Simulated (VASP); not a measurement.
Calculation: PBEsol GGA, VASP's PBE PAW potentials (set 64) (plane waves; VASP).

VASP input:

INCAR:
```
EDIFF = 1E-7   # SCF stop (eV)
GGA = PS   # PBEsol
SIGMA = 0.05   # width (eV)
SYSTEM = ZrRu
ISMEAR = 0
ICHARG = 11
ALGO = Normal   # blocked Davidson
PREC = Accurate
NELM = 100   # most electronic steps
ENCUT = 400
LASPH = .True.   # aspherical one-centre terms
LMAXMIX = 4   # l cut-off of mixed one-centre charges
LCHARG = .False.
LORBIT = 11   # lm-projected
LREAL = .False.   # projection in real space or not
LWAVE = .False.
```

### KPOINTS
```
k-points along high-symmetry lines
15
Line-mode
Reciprocal
  0.000000   0.000000   0.000000 ! GAMMA
  0.000000   0.500000   0.000000 ! X

  0.000000   0.500000   0.000000 ! X
  0.500000   0.500000   0.000000 ! M

  0.500000   0.500000   0.000000 ! M
  0.000000   0.000000   0.000000 ! GAMMA

  0.000000   0.000000   0.000000 ! GAMMA
  0.500000   0.500000   0.500000 ! R

  0.500000   0.500000   0.500000 ! R
  0.000000   0.500000   0.000000 ! X

  0.500000   0.500000   0.500000 ! R
  0.500000   0.500000   0.000000 ! M
```

POSCAR:
```
ZrRu
1.0
  3.2308148098   0.0000000000   0.0000000000
  0.0000000000   3.2308148098   0.0000000000
  0.0000000000   0.0000000000   3.2308148098
Zr Ru
1 1
Cart
  1.6154074049   1.6154074049   1.6154074049
  0.0000000000   0.0000000000   0.0000000000
```

POTCAR, in this order: Zr_sv Ru_pv (PBE.64 set). Program: vasp_std. Read from the step before: CHGCAR.

The run wrote:

### OUTCAR
```
 ion  position               nearest neighbor table
   1  0.500  0.500  0.500-   2 2.80   2 2.80   2 2.80   2 2.80   2 2.80   2 2.80   2 2.80   2 2.80
  LATTYP: Found a simple cubic cell.
 ALAT       =     3.2308148098
 Subroutine PRICEL returns:
 Original cell was already a primitive cell.
 Subroutine GETGRP returns: Found 48 space group operations
The static configuration has the point symmetry O_h .
The dynamic configuration has the point symmetry O_h .
 Subroutine INISYM returns: Found 48 space group operations
   k-points           NKPTS =     90   k-points in BZ     NKDIM =     90   number of bands    NBANDS=     17
   number of dos      NEDOS =    301   number of ions     NIONS =      2
   total plane-waves  NPLWV =  13824
   dimension x,y,z NGX =    24 NGY =   24 NGZ =   24
   dimension x,y,z NGXF=    48 NGYF=   48 NGZF=   48
   ions per type =               1   1
   PREC   = accura    normal or accurate (medium, high low for compatibility)
   ISTART =      0    job   : 0-new  1-cont  2-samecut
   ICHARG =     11    charge: 1-file 2-atom 10-const
   ISPIN  =      1    spin polarized calculation?
   LNONCOLLINEAR =      F non collinear calculations
   LSORBIT =      F    spin-orbit coupling
   INIWAV =      1    electr: 0-lowe 1-rand  2-diag
   ENCUT  =  400.0 eV  29.40 Ry    5.42 a.u.   5.27  5.27  5.27*2*pi/ulx,y,z
   NELM   =    100;   NELMIN=  2; NELMDL= -5     # of ELM steps
   EDIFF  = 0.1E-06   stopping-criterion for ELM
   LREAL  =      F    real-space projection
   NLSPLINE    = F    spline interpolate recip. space projectors
   LMAXMIX     =    4 max onsite mixed and CHGCAR
   VOSKOWN=      0    Vosko Wilk Nusair interpolation
   EDIFFG = 0.1E-05   stopping-criterion for IOM
   NSW    =      0    number of steps for IOM
   NBLOCK =      1;   KBLOCK =      1    inner block; outer block
   IBRION =     -1    ionic relax: 0-MD 1-quasi-New 2-CG
   NFREE  =      0    steps in history (QN), initial steepest desc. (CG)
   ISIF   =      2    stress and relaxation
   ISYM   =      2    0-nonsym 1-usesym 2-fastsym
   TEIN   =    0.0    initial temperature
   TEBEG  =    0.0;   TEEND  =   0.0 temperature during run
   SMASS  =  -3.00    Nose mass-parameter (am)
...
```

File OSZICAR:
```
       N       E                     dE             d eps       ncg     rms          rms(c)
DAV:   1     0.214570710130E+03    0.21457E+03   -0.13598E+04  3116   0.130E+03
DAV:   2    -0.104348166163E+02   -0.22501E+03   -0.22251E+03  3550   0.411E+02
DAV:   3    -0.201880672047E+02   -0.97533E+01   -0.96363E+01  5229   0.711E+01
DAV:   4    -0.204588435795E+02   -0.27078E+00   -0.27063E+00  3678   0.864E+00
DAV:   5    -0.204650168482E+02   -0.61733E-02   -0.61727E-02  4406   0.103E+00
DAV:   6    -0.204650847600E+02   -0.67912E-04   -0.67911E-04  3690   0.107E-01
DAV:   7    -0.204650857791E+02   -0.10191E-05   -0.10191E-05  4620   0.112E-02
DAV:   8    -0.204650857876E+02   -0.84369E-08   -0.93286E-08  2965   0.117E-03
   1 F= -.20465086E+02 E0= -.20462577E+02  d E =-.501716E-02
```

### OUTCAR
```
 val. band max:       11.5146605776   @ k =   0.5000   0.5000   0.1786

 cond. band min:      11.5224580928   @ k =   0.5000   0.5000   0.2143



 k-point     1 :       0.0000    0.0000    0.0000
  band No.  band energies     occupation
      1     -37.2643      2.00000
      2     -31.0774      2.00000
      3     -31.0774      2.00000
      4     -31.0774      2.00000
      5     -15.1151      2.00000
      6     -15.1151      2.00000
      7     -15.1151      2.00000
      8       4.6157      2.00000
      9       6.4877      2.00000
     10       6.4877      2.00000
     11       9.8018      2.00000
     12       9.8018      2.00000
     13       9.8018      2.00000
     14      13.2753      0.00000
     15      13.2753      0.00000
     16      16.4497      0.00000
     17      16.4497      0.00000

 k-point     2 :       0.0000    0.0357    0.0000
  band No.  band energies     occupation
      1     -37.2639      2.00000
      2     -31.0782      2.00000
      3     -31.0773      2.00000
      4     -31.0773      2.00000
      5     -15.1224      2.00000
      6     -15.1149      2.00000
      7     -15.1149      2.00000
      8       4.6435      2.00000
      9       6.5006      2.00000
     10       6.5101      2.00000
     11       9.7991      2.00000
     12       9.7991      2.00000
     13       9.8094      2.00000
     14      13.2436      0.00000
     15      13.2869      0.00000
     16      16.3428      0.00000
     17      16.4227      0.00000

 k-point     3 :       0.0000    0.0714    0.0000
  band No.  band energies     occupation
      1     -37.2627      2.00000
      2     -31.0805      2.00000
      3     -31.0769      2.00000
      4     -31.0769      2.00000
      5     -15.1440      2.00000
      6     -15.1143      2.00000
      7     -15.1143      2.00000
      8       4.7262      2.00000
      9       6.5391      2.00000
     10       6.5762      2.00000
     11       9.7911      2.00000
     12       9.7911      2.00000
...
```

The density is held fixed in this step, so its total energy and stress have no physical meaning.

The structure comes from a computed database's ZrRu entry (Pm-3m); how it stands against other phases isn't given here. It was relaxed first.
